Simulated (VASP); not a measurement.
Input of a VASP 6.6.1 run:

Contents of POSCAR:

```
BiMoI
1.0
    4.0800210000      0.0000000000      0.0000000000
    0.0000000000      4.0800210000      0.0000000000
    0.0000000000      0.0000000000      9.3520560000
Bi Mo I
2 2 2
Direct
    0.2500000000      0.2500000000      0.1335800000
    0.7500000000      0.7500000000      0.8664200000
    0.2500000000      0.7500000000      0.0000000000
    0.7500000000      0.2500000000      0.0000000000
    0.2500000000      0.2500000000      0.6658600000
    0.7500000000      0.7500000000      0.3341400000
```

INCAR.step1

```
PREC     = Accurate       # precision mode
ENCUT    = 520            # plane-wave cutoff, eV
EDIFF    = 1E-5           # SCF threshold, eV
ISMEAR   = -1             # smearing method
SIGMA    = 0.1            # smearing width, eV
LREAL    = F              # projectors in reciprocal space
LASPH    = T              # aspherical terms in the spheres
NELM     = 60             # most SCF steps
ALGO     = Normal         # electronic algorithm
ISIF     = 2              # what is computed and relaxed
LWAVE    = T              # write WAVECAR
GGA      = PE             # functional
NBANDS   = 45             # bands
```

Contents of INCAR.step2:

```
PREC     = Accurate       # precision mode
ENCUT    = 520            # plane-wave cutoff, eV
EDIFF    = 1E-6           # SCF threshold, eV
ISMEAR   = -1             # smearing method
SIGMA    = 0.1            # smearing width, eV
LREAL    = F              # projectors in reciprocal space
LASPH    = T              # aspherical terms in the spheres
NELM     = 60             # most SCF steps
ALGO     = Normal         # electronic algorithm
ISIF     = 2              # what is computed and relaxed
LWAVE    = F              # write WAVECAR
LCHARG   = T              # write CHGCAR
GGA      = PE             # functional
LHFCALC  = T              # exact exchange
AEXX     = 0.25           # exact-exchange fraction
PRECFOCK = Fast         
HFRCUT   = -1           
LELF     = T              # ELF
LVHAR    = T            
ISTART   = 1            
NBANDS   = 45             # bands
```

File KPOINTS:

```
Automatic mesh
0
Gamma
  3 3 1
```

Potentials or basis: VASP PAW PBE potentials, release 64 (Bi_d, Mo_sv, I).

Command:

```sh
$ cat potpaw_PBE.64/Bi_d/POTCAR potpaw_PBE.64/Mo_sv/POTCAR potpaw_PBE.64/I/POTCAR > POTCAR
$ cp INCAR.step1 INCAR
$ mpirun -np 1 vasp_std > vasp.out
$ cp INCAR.step2 INCAR
$ mpirun -np 1 vasp_std > vasp.out
```

(1) Estimate the largest force.

(2) Estimate the pressure.

(3) Predict the band gap on the k mesh.

Results:

(1) 10.437 eV/Å.

(2) 40.6 GPa.

(3) none (metal or under the smearing width).

Caveat: the k mesh is coarse (spacing up to 0.67 Å⁻¹), so the values aren't converged, least of all with exact exchange; the pressure on the cell as given is tens of GPa; the PAW data sets were made with another functional, which shifts forces and pressure a little; spin-orbit coupling is left out, which moves the levels of the heavy elements; this functional lacks dispersion, which binds the layers, so the pressure and a relaxed spacing across them are unreliable.

The PBE0 single point behind this (6 atoms in its input) took 4.6 min of wall time on one MPI rank of Intel Xeon Platinum 8488C (Sapphire Rapids). The host was shared with other jobs, which can slow a run.
